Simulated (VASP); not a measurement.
# CaCoS3 (Pm-3m) in VASP: single point with PBEsol+U

Aim: the single point of CaCoS3 with PBEsol+U.

Program: VASP 6.6.1. These are calculated values, not measurements. Logs are shortened: lines on timing, memory, paths and dates and some standing lists are left out, and cuts for length are marked.

### 1 The cell of the first run

It takes space group Pm-3m (No. 221, cubic). Conventional cell: a = 4.485 Å, b = 4.485 Å, c = 4.485 Å, α = 90.00°, β = 90.00°, γ = 90.00°. Within 4.2 Å of Ca (site symmetry m-3m) lie 12 S at 3.17 Å and 8 Co at 3.88 Å. Within 3.0 Å of Co (site symmetry m-3m) lie 6 S at 2.24 Å. Within 3.0 Å of S (site symmetry 4/mmm) lie 2 Co at 2.24 Å.

### 2 Single point, PBEsol+U, collinear spin, antiferromagnetic start

INCAR

```
SYSTEM = CaCoS3
ALGO     = Normal         ! electronic algorithm
EDIFF    = 1E-6           ! SCF threshold, eV
ENCUT    = 520            ! plane-wave cutoff, eV
GGA      = PS             ! functional
ISIF     = 2              ! what is computed and relaxed
ISMEAR   = -1             ! smearing method
ISPIN    = 2              ! spin polarisation
LASPH    = .True.         ! aspherical terms in the spheres
LCHARG   = .False.        ! write CHGCAR
LDAU     = .True.         ! DFT+U
LDAUJ    = 0 0 0        
LDAUL    = -1 2 -1        ! shell
LDAUPRINT= 1            
LDAUTYPE = 2            
LDAUU    = 0 3.5 0        ! U, eV
LMAXMIX  = 4              ! l up to which the mixer works
LORBIT   = 11             ! projections on sites
LREAL    = .False.        ! projectors in reciprocal space
LWAVE    = .False.        ! write WAVECAR
MAGMOM   = 0 0 1.59 -1.59 0 0 0 0 0 0 ! initial moments
NBANDS   = 52             ! bands
NELM     = 150            ! most SCF steps
PREC     = Accurate       ! precision mode
SIGMA    = 0.05           ! smearing width, eV
```

KPOINTS

```
k-points
0
Gamma
  3 6 6
  0 0 0
```

POSCAR

```
CaCoS3
1.0
    8.9692225400      0.0000000000      0.0000000000
    4.4846112700      4.4846112700      0.0000000000
    4.4846112700      0.0000000000      4.4846112700
Ca Co S
2 2 6
Direct
    0.0000000000      0.0000000000      0.0000000000
    0.5000000000      0.0000000000      0.0000000000
    0.7500000000      0.5000000000      0.5000000000
    0.2500000000      0.5000000000      0.5000000000
    0.5000000000      0.5000000000      0.5000000000
    0.0000000000      0.5000000000      0.5000000000
    0.0000000000      0.0000000000      0.5000000000
    0.5000000000      0.0000000000      0.5000000000
    0.0000000000      0.5000000000      0.0000000000
    0.5000000000      0.5000000000      0.0000000000
```

Potentials or basis: VASP PAW PBE potentials, release 64 (Ca_sv, Co, S).

Run with:

```sh
$ cat potpaw_PBE.64/Ca_sv/POTCAR potpaw_PBE.64/Co/POTCAR potpaw_PBE.64/S/POTCAR > POTCAR
$ mpirun -np 1 vasp_std > vasp.out
```

OUTCAR:

```text
SYSTEM = CaCoS3
   EDIFF = 1E-6
   ENCUT = 520
   GGA = PS
   ISIF = 2
   ISMEAR = -1
   ISPIN = 2
   LASPH = .True.
   LORBIT = 11
   LREAL = .False.
   NELM = 150
   PREC = Accurate

 ion  position               nearest neighbor table
   1  0.000  0.000  0.000-
   2  0.500  0.000  0.000-
   3  0.750  0.500  0.500-   5 2.24   6 2.24   8 2.24  10 2.24   9 2.24   7 2.24
   4  0.250  0.500  0.500-   5 2.24   6 2.24   7 2.24   9 2.24  10 2.24   8 2.24
   5  0.500  0.500  0.500-   3 2.24   4 2.24
   6  0.000  0.500  0.500-   3 2.24   4 2.24
   7  0.000  0.000  0.500-   3 2.24   4 2.24
   8  0.500  0.000  0.500-   4 2.24   3 2.24
   9  0.000  0.500  0.000-   3 2.24   4 2.24
  10  0.500  0.500  0.000-   4 2.24   3 2.24

  LATTYP: Found a face centered cubic cell.
 ALAT       =     8.9692225400

  Lattice vectors:

 A1 = (   0.0000000000,  -4.4846112700,   4.4846112700)
 A2 = (  -4.4846112700,   0.0000000000,   4.4846112700)
 A3 = (  -4.4846112700,  -4.4846112700,   0.0000000000)

Analysis of symmetry for initial positions (statically):
=====================================================================
 Subroutine PRICEL returns following result:

  LATTYP: Found a simple cubic cell.
 ALAT       =     4.4846112700
[... 12 lines left out ...]
 Subroutine GETGRP returns: Found 48 space group operations
 (whereof 48 operations were pure point group operations)
 out of a pool of 48 trial point group operations.

The static configuration has the point symmetry O_h .

Analysis of symmetry for dynamics (positions and initial velocities):
=====================================================================
 Subroutine PRICEL returns following result:

  LATTYP: Found a simple cubic cell.
 ALAT       =     4.4846112700
[... 12 lines left out ...]
 Subroutine GETGRP returns: Found 48 space group operations
 (whereof 48 operations were pure point group operations)
 out of a pool of 48 trial point group operations.

The dynamic configuration has the point symmetry O_h .

Analysis of structural, dynamic, and magnetic symmetry:
=====================================================================
 Subroutine PRICEL returns following result:

  LATTYP: Found a simple cubic cell.
 ALAT       =     4.4846112700
[... 12 lines left out ...]
 Subroutine GETGRP returns: Found 48 space group operations
 (whereof 48 operations were pure point group operations)
 out of a pool of 48 trial point group operations.

The overall configuration has the point symmetry O_h .

 Subroutine INISYM returns: Found 48 space group operations
 (whereof 48 operations are pure point group operations),
 and found     2 'primitive' translations

----------------------------------------------------------------------------------------

                                     Primitive cell

  volume of cell :      90.1933

  direct lattice vectors                    reciprocal lattice vectors
     0.000000000 -4.484611270  0.000000000     0.000000000 -0.222984767  0.000000000
     0.000000000  0.000000000 -4.484611270     0.000000000  0.000000000 -0.222984767
     4.484611270  0.000000000  0.000000000     0.222984767  0.000000000  0.000000000

  length of vectors
     4.484611270  4.484611270  4.484611270     0.222984767  0.222984767  0.222984767

  position of ions in fractional coordinates (direct lattice)
     0.000000000  0.000000000  0.000000000
     0.500000000  0.500000000  0.500000000
     0.500000000  0.500000000  1.000000000
     0.000000000  0.500000000  0.500000000
     0.500000000  0.000000000  0.500000000

  ion indices of the primitive-cell ions
   primitive index   ion index
                 1           1
                 2           3
[... 135 lines left out ...]
  o =  0.9526  v =  0.0000 -0.9999  0.0000  0.0112 -0.0000  0.0000  0.0000  0.0000  0.0000  0.0000      0.0000  0.0000  0.0000  0.0000  0.0000  0.0000  0.0000  0.0000  0.0000  0.0000

atom =   4  type =  2  l = 2

 onsite density matrix

spin component  1

  0.6920 -0.0000  0.0000  0.0000 -0.0000
 -0.0000  0.6920 -0.0000  0.0000  0.0000
  0.0000 -0.0000  0.4844  0.0000 -0.0000
  0.0000  0.0000  0.0000  0.6920 -0.0000
 -0.0000  0.0000 -0.0000 -0.0000  0.4844

spin component  2

  0.9526  0.0000 -0.0000 -0.0000  0.0000
  0.0000  0.9526  0.0000 -0.0000 -0.0000
 -0.0000  0.0000  0.8228 -0.0000 -0.0000
 -0.0000 -0.0000 -0.0000  0.9526  0.0000
  0.0000 -0.0000 -0.0000  0.0000  0.8228

 occupancies and eigenvectors

  o =  0.4844  v =  0.0000  0.0000 -0.9996  0.0000 -0.0280  0.0000  0.0000  0.0000  0.0000  0.0000      0.0000  0.0000  0.0000  0.0000  0.0000  0.0000  0.0000  0.0000  0.0000  0.0000
  o =  0.4844  v =  0.0000 -0.0000  0.0280 -0.0000 -0.9996  0.0000  0.0000  0.0000  0.0000  0.0000      0.0000  0.0000  0.0000  0.0000  0.0000  0.0000  0.0000  0.0000  0.0000  0.0000
  o =  0.6920  v =  1.0000  0.0000  0.0000  0.0000  0.0000  0.0000  0.0000  0.0000  0.0000  0.0000      0.0000  0.0000  0.0000  0.0000  0.0000  0.0000  0.0000  0.0000  0.0000  0.0000
  o =  0.6920  v =  0.0000  0.9971  0.0000 -0.0758 -0.0000  0.0000  0.0000  0.0000  0.0000  0.0000      0.0000  0.0000  0.0000  0.0000  0.0000  0.0000  0.0000  0.0000  0.0000  0.0000
  o =  0.6920  v =  0.0000  0.0758  0.0000  0.9971 -0.0000  0.0000  0.0000  0.0000  0.0000  0.0000      0.0000  0.0000  0.0000  0.0000  0.0000  0.0000  0.0000  0.0000  0.0000  0.0000
  o =  0.8228  v =  0.0000  0.0000  0.0000  0.0000  0.0000  0.0000 -0.0000 -0.9833 -0.0000  0.1820      0.0000  0.0000  0.0000  0.0000  0.0000  0.0000  0.0000  0.0000  0.0000  0.0000
  o =  0.8228  v =  0.0000  0.0000  0.0000  0.0000  0.0000  0.0000  0.0000 -0.1820 -0.0000 -0.9833      0.0000  0.0000  0.0000  0.0000  0.0000  0.0000  0.0000  0.0000  0.0000  0.0000
  o =  0.9526  v =  0.0000  0.0000  0.0000  0.0000  0.0000  1.0000  0.0000  0.0000  0.0000  0.0000      0.0000  0.0000  0.0000  0.0000  0.0000  0.0000  0.0000  0.0000  0.0000  0.0000
  o =  0.9526  v =  0.0000  0.0000  0.0000  0.0000  0.0000  0.0000  0.9999 -0.0000  0.0129  0.0000      0.0000  0.0000  0.0000  0.0000  0.0000  0.0000  0.0000  0.0000  0.0000  0.0000
  o =  0.9526  v =  0.0000  0.0000  0.0000  0.0000  0.0000  0.0000 -0.0129 -0.0000  0.9999 -0.0000      0.0000  0.0000  0.0000  0.0000  0.0000  0.0000  0.0000  0.0000  0.0000  0.0000

 number of electron      73.9999999 magnetization       0.0000000

 Free energy of the ion-electron system (eV)
  ---------------------------------------------------
  ext. energy  EPLUGINS =         0.00000000
  ---------------------------------------------------
  free energy    TOTEN  =       -46.68617707 eV

  energy without entropy =      -46.62165293  energy(sigma->0) =      -46.65391500

 E-fermi :   5.4740     XC(G=0): -10.5204

 val. band max:        5.4404185743   @ k =   0.0000   0.1667   0.0000
 cond. band min:       5.5132681123   @ k =  -0.3333   0.1667   0.0000
 fundamental gap:      0.0728495380
 Fermi energy:         5.4740217847

 spin component 1

 k-point     1 :       0.0000    0.0000    0.0000
  band No.  band energies     occupation
      1     -35.0957      1.00000
      2     -35.0933      1.00000
      3     -16.1720      1.00000
      4     -16.1720      1.00000
      5     -16.1720      1.00000
      6     -16.1545      1.00000
[... 509 lines left out ...]
     48      10.2882      0.00000
     49      10.2947      0.00000
 Fermi energy:         5.4740217847

 spin component 2

 k-point     1 :       0.0000    0.0000    0.0000
  band No.  band energies     occupation
      1     -35.0957      1.00000
      2     -35.0933      1.00000
      3     -16.1720      1.00000
      4     -16.1720      1.00000
      5     -16.1720      1.00000
      6     -16.1545      1.00000
[... 509 lines left out ...]
     48      10.2882      0.00000
     49      10.2947      0.00000
 [bands above 49 left out]

------------------------ aborting loop because EDIFF is reached ----------------------------------------

  FORCE on cell =-STRESS in cart. coord.  units (eV):
  Direction    XX          YY          ZZ          XY          YZ          ZX
  --------------------------------------------------------------------------------------
  -------------------------------------------------------------------------------------
  Total       -0.9207734     -0.9207734     -0.9207734      0.0000000      0.0000000      0.0000000
  in kB       -8.1782226     -8.1782226     -8.1782226      0.0000000      0.0000000      0.0000000
  external PRESSURE =      -8.1782226 kB  Pullay stress =       0.0000000 kB

 VOLUME and BASIS-vectors are now :
 -----------------------------------------------------------------------------
  energy-cutoff  :      520.00
  volume of cell :      180.39
      direct lattice vectors                 reciprocal lattice vectors
     8.969222540  0.000000000  0.000000000     0.111492384 -0.111492384 -0.111492384
     4.484611270  4.484611270  0.000000000     0.000000000  0.222984767  0.000000000
     4.484611270  0.000000000  4.484611270     0.000000000  0.000000000  0.222984767

 POSITION                                       TOTAL-FORCE (eV/Angst)
 -----------------------------------------------------------------------------------
      0.00000      0.00000      0.00000         0.000000      0.000000     -0.000000
      4.48461      0.00000      0.00000         0.000000      0.000000     -0.000000
     11.21153      2.24231      2.24231         0.000000     -0.000000     -0.000000
      6.72692      2.24231      2.24231         0.000000     -0.000000     -0.000000
      8.96922      2.24231      2.24231        -0.000000      0.000000      0.000000
      4.48461      2.24231      2.24231         0.000000     -0.000000     -0.000000
      2.24231      0.00000      2.24231         0.000000      0.000000     -0.000000
      6.72692      0.00000      2.24231        -0.000000     -0.000000      0.000000
      2.24231      2.24231      0.00000        -0.000000     -0.000000     -0.000000
      6.72692      2.24231      0.00000        -0.000000     -0.000000     -0.000000
 -----------------------------------------------------------------------------------
    total drift:                               -0.000000     -0.000000     -0.000000

  FREE ENERGIE OF THE ION-ELECTRON SYSTEM (eV)
  ---------------------------------------------------
  free  energy   TOTEN  =       -46.6861770664 eV

  energy  without entropy=      -46.6216529345  energy(sigma->0) =      -46.65391500

 total charge

# of ion       s       p       d       tot
------------------------------------------
    1        2.015   5.829   0.201   8.045
    2        2.015   5.829   0.201   8.045
    3        0.418   0.539   7.511   8.468
    4        0.418   0.539   7.511   8.468
    5        1.361   2.296   0.000   3.657
    6        1.361   2.296   0.000   3.657
    7        1.361   2.296   0.000   3.657
    8        1.361   2.296   0.000   3.657
    9        1.361   2.296   0.000   3.657
   10        1.361   2.296   0.000   3.657
--------------------------------------------------
tot         13.031  26.510  15.425  54.966

 magnetization (x)

# of ion       s       p       d       tot
------------------------------------------
    1        0.000   0.000   0.000   0.000
    2        0.000   0.000   0.000   0.000
    3       -0.011   0.003   1.459   1.451
    4        0.011  -0.003  -1.459  -1.451
    5        0.000   0.000   0.000   0.000
    6        0.000   0.000   0.000   0.000
    7        0.000   0.000   0.000   0.000
    8        0.000   0.000   0.000   0.000
    9        0.000   0.000   0.000   0.000
   10        0.000   0.000   0.000   0.000
--------------------------------------------------
tot          0.000   0.000   0.000   0.000
```

It took 9.6 min on 1 thread of Intel Xeon Platinum 8259CL at 2.50GHz (Skylake/Cascade Lake), shared host; peak memory 0.58 GiB.

What came out:

```
Free energy                                           : -46.6862 eV
Pressure                                              : -0.8 GPa
Band gap on the k mesh                                : zero (filled and empty bands overlap)
Net moment                                            : 0.00 μB per cell
Site moments                                          : Ca +0.00; Co +1.45, -1.45; S +0.00 μB
Valence electrons inside the program's atomic spheres : Ca 8.04; Co 8.47; S 3.66
```

Eigenvalues of the final occupation matrices:
| site | spin | trace | eigenvalues |
| --- | --- | --- | --- |
| site 3 d | 1 | 4.50 | 0.82 0.82 0.95 0.95 0.95 |
| site 3 d | 2 | 3.04 | 0.48 0.48 0.69 0.69 0.69 |
| site 4 d | 1 | 3.04 | 0.48 0.48 0.69 0.69 0.69 |
| site 4 d | 2 | 4.50 | 0.82 0.82 0.95 0.95 0.95 |

Caveat: the antiferromagnetic order is the one typed at the start, and another may lie lower; the PAW data sets were made with another functional, which shifts forces and pressure a little.

The gap in the log of VASP goes by the Fermi energy; the results here count the filled bands.